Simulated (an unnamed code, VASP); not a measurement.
# KTaCl3: VASP beside the unnamed code, part 2 of 2

One calculation is typed for both programs; each brings its own data sets. How far apart do they land? The cell is generated by rule, not measured, and may not be a known phase. The cell is taken from a series of runs on this material, whose earlier steps may have relaxed, scaled, displaced or heated it; both programs get it as it stands.

VASP 6.6.1 and the unnamed code.

So far: Set-up; the unnamed code: relaxation of cell and atoms, PBEsol; VASP: relaxation of cell and atoms, PBEsol.

**3. VASP: relaxation of cell and atoms, PBEsol (continued)**

Level of this step: VASP Kohn-Sham DFT of a periodic cell, PBEsol, VASP PAW PBE potentials, recommended; plane waves and PAW (K_sv, Ta_pv, Cl); invented cell (VASP).

Numbers of over 12 decimals in the logs are rounded to 6 here.

From OUTCAR (step 3):

```text
 ion  position               nearest neighbor table
   1  0.000  0.000  0.000-
   2  0.500  0.500  0.500-   3 2.68   4 2.68   5 2.68   3 2.68   4 2.68   5 2.68
   3  0.500  0.500  0.000-   2 2.68   2 2.68
   4  0.500  0.000  0.500-   2 2.68   2 2.68
   5  0.000  0.500  0.500-   2 2.68   2 2.68

----------------------------------------------------------------------------------------

  volume of cell :     154.4911

  direct lattice vectors                    reciprocal lattice vectors
     5.365800000  0.000000000  0.000000000     0.186365500  0.000000000  0.000000000
     0.000000000  5.365800000  0.000000000     0.000000000  0.186365500  0.000000000
     0.000000000  0.000000000  5.365800000     0.000000000  0.000000000  0.186365500

 Following reciprocal coordinates:
            Coordinates               Weight
  0.000000  0.000000  0.000000      1.000000
  0.250000  0.000000  0.000000      6.000000
  0.500000  0.000000  0.000000      3.000000
  0.250000  0.250000  0.000000     12.000000
  0.500000  0.250000  0.000000     12.000000
  0.500000  0.500000  0.000000      3.000000
  0.250000  0.250000  0.250000      8.000000
  0.500000  0.250000  0.250000     12.000000
  0.500000  0.500000  0.250000      6.000000
  0.500000  0.500000  0.500000      1.000000
   k-points           NKPTS =     10   k-points in BZ     NKDIM =     10   number of bands    NBANDS=     24
   number of dos      NEDOS =    301   number of ions     NIONS =      5
   total plane-waves  NPLWV = 110592
   dimension x,y,z NGX =    48 NGY =   48 NGZ =   48
   dimension x,y,z NGXF=    96 NGYF=   96 NGZF=   96
   ions per type =               1   1   3
   NGX,Y,Z   is equivalent  to a cutoff of  14.87, 14.87, 14.87 a.u.
   NGXF,Y,Z  is equivalent  to a cutoff of  29.74, 29.74, 29.74 a.u.
 SYSTEM =  KTaCl3
[...]
14      -0.9361      2.00000
     15      -0.8729      2.00000
     16      -0.8729      2.00000
     17      -0.6395      2.00000
     18      -0.2349      2.00000
     19      -0.2349      2.00000
     20       3.5301      2.00000
     21       4.4055      2.00000
     22       4.4055      2.00000
     23       5.6448      0.00000
     24       6.0846      0.00000

 k-point     3 :       0.5000    0.0000    0.0000
  band No.  band energies     occupation
      1     -30.5636      2.00000
      2     -30.5499      2.00000
      3     -30.5499      2.00000
      4     -26.9581      2.00000
      5     -13.4339      2.00000
      6     -12.8260      2.00000
      7     -12.7360      2.00000
      8     -10.5077      2.00000
      9     -10.5077      2.00000
     10     -10.4590      2.00000
     11      -3.4162      2.00000
     12      -1.9769      2.00000
     13      -1.9769      2.00000
     14      -1.3980      2.00000
     15      -1.3170      2.00000
     16      -1.3170      2.00000
     17      -0.7700      2.00000
     18      -0.2805      2.00000
     19      -0.2805      2.00000
     20       3.5849      2.00000
     21       5.4360      0.00000
     22       5.4360      0.00000
     23       5.6552      0.00000
     24       6.1897      0.00000

 k-point     4 :       0.2500    0.2500    0.0000
  band No.  band energies     occupation
      1     -30.5568      2.00000
      2     -30.5568      2.00000
      3     -30.5499      2.00000
      4     -26.9581      2.00000
      5     -13.3979      2.00000
      6     -12.8030      2.00000
      7     -12.7955      2.00000
      8     -10.5076      2.00000
      9     -10.5017      2.00000
     10     -10.4834      2.00000
     11      -3.0528      2.00000
     12      -2.4493      2.00000
     13      -2.0489      2.00000
     14      -1.8222      2.00000
     15      -1.0010      2.00000
     16      -0.8290      2.00000
     17      -0.7187      2.00000
     18      -0.6015      2.00000
     19      -0.1726      2.00000
     20       4.3907      2.00000
     21       4.4954      2.00000
     22       4.9340      1.98567
     23       5.8465      0.00000
     24       7.3798      0.00000

 k-point     5 :       0.5000    0.2500    0.0000
  band No.  band energies     occupation
      1     -30.5635      2.00000
      2     -30.5566      2.00000
      3     -30.5497      2.00000
      4     -26.9576      2.00000
      5     -13.2749      2.00000
      6     -12.7950      2.00000
      7     -12.7440      2.00000
      8     -10.5040      2.00000
      9     -10.4980      2.00000
     10     -10.4748      2.00000
     11      -3.5920      2.00000
     12      -2.5037      2.00000
     13      -2.2885      2.00000
     14      -1.8520      2.00000
     15      -1.3474      2.00000
     16      -1.0321      2.00000
     17      -0.7595      2.00000
     18      -0.7540      2.00000
     19      -0.0500      2.00000
     20       4.4819      2.00000
     21       5.4582      0.00000
     22       5.7827      0.00000
     23       5.8715      0.00000
     24       8.0889      0.00000

------------------------ aborting loop because EDIFF is reached ----------------------------------------

  FORCE on cell =-STRESS in cart. coord.  units (eV):
  Direction    XX          YY          ZZ          XY          YZ          ZX
  --------------------------------------------------------------------------------------
  augment   -28.89235   -28.89235   -28.89235     0.00000    -0.00000     0.00000
  -------------------------------------------------------------------------------------
  Total        0.0317657      0.0317657      0.0317657      0.0000000      0.0000000      0.0000000
  in kB        0.4399735      0.4399735      0.4399735      0.0000000      0.0000000      0.0000000
  external PRESSURE =       0.4399735 kB  Pullay stress =       0.0000000 kB

 VOLUME and BASIS-vectors are now :
 -----------------------------------------------------------------------------
  energy-cutoff  :      600.00
  volume of cell :      115.68
      direct lattice vectors                 reciprocal lattice vectors
     4.872449327 -0.000000000  0.000000000     0.205235587  0.000000000 -0.000000000
    -0.000000000  4.872449327 -0.000000000     0.000000000  0.205235587 -0.000000000
     0.000000000  0.000000000  4.872449327     0.000000000  0.000000000  0.205235587

 POSITION                                       TOTAL-FORCE (eV/Angst)
 -----------------------------------------------------------------------------------
      0.00000      0.00000      0.00000        -0.000000     -0.000000      0.000000
      2.43622      2.43622      2.43622         0.000000      0.000000      0.000000
      2.43622      2.43622     -0.00000        -0.000000     -0.000000      0.000000
      2.43622     -0.00000      2.43622        -0.000000     -0.000000      0.000000
     -0.00000      2.43622      2.43622         0.000000     -0.000000      0.000000
 -----------------------------------------------------------------------------------
    total drift:                                0.000000     -0.000000     -0.000000

  FREE ENERGIE OF THE ION-ELECTRON SYSTEM (eV)
  ---------------------------------------------------
  free  energy   TOTEN  =       -24.3453133717 eV

  energy  without entropy=      -24.3344901977  energy(sigma->0) =      -24.33990178

 reached required accuracy - stopping structural energy minimisation

[... 5 further parts left out ...]
```

**4. Side by side**

Known differences besides the potentials themselves: the data sets hold 43 valence electrons in the unnamed code (on its default PAW (the set named soft_2) files) and 41 in VASP; the cutoff is 420 eV in the unnamed code and 600 eV in VASP; the unnamed code makes its cores anew for this functional, VASP keeps those of its PBE data sets; the unnamed code adds a Pulay correction to the stress that steers its cell, VASP none. Total energies have different zeros and are not compared.

Compared:

```csv
quantity,unnamed code,VASP,difference
volume (Å³),115.26,115.68,-0.36 %
"edge a after relaxation, in the typed setting (Å)",4.867,4.872,-0.12 %
```

**5. What came out**

```json
{"difference in volume (relaxation of cell and atoms, PBEsol)": "-0.36 %"}
```

What this shows: The difference in volume is -0.36 % (relaxation of cell and atoms, PBEsol), within the 1.2 % picked in this series as the mark of a large difference, as far as the stopping tolerances let one tell. The data sets hold unlike numbers of valence electrons (43 in the unnamed code and 41 in VASP), so part of the differences may come from the potentials. Such differences can come from data sets, numerical settings and the points named under the comparisons, not from the functional's error against experiment.

Wall times of the underlying runs (cell relaxation, PBEsol, KTaCl3, 5 atoms, k-mesh 4×4×4), on shared hosts:

| program | cutoff | hardware | wall time |
| --- | --- | --- | --- |
| VASP | 600 eV | 1 MPI rank of an x86-64 processor (model not recorded) | not given |
| unnamed code | 420 eV | 4 threads of AMD EPYC 7R43 (Zen 3) | 7.6 s |

[Lines on the potential files, build, host, timing and source positions are cut from VASP's logs without a mark.]

[Logs are printed without paths, hosts, clocks, repeated set-up lines and the standing remarks that a program may print on its own settings, such as how far it seeks lower states.]

[Hosts, paths, dates, database ids (printed as entryN), source tags and the programs' standing remarks are cut or masked in the printed files.]

[VASP runs that did not converge can be left out without a line of their own.]
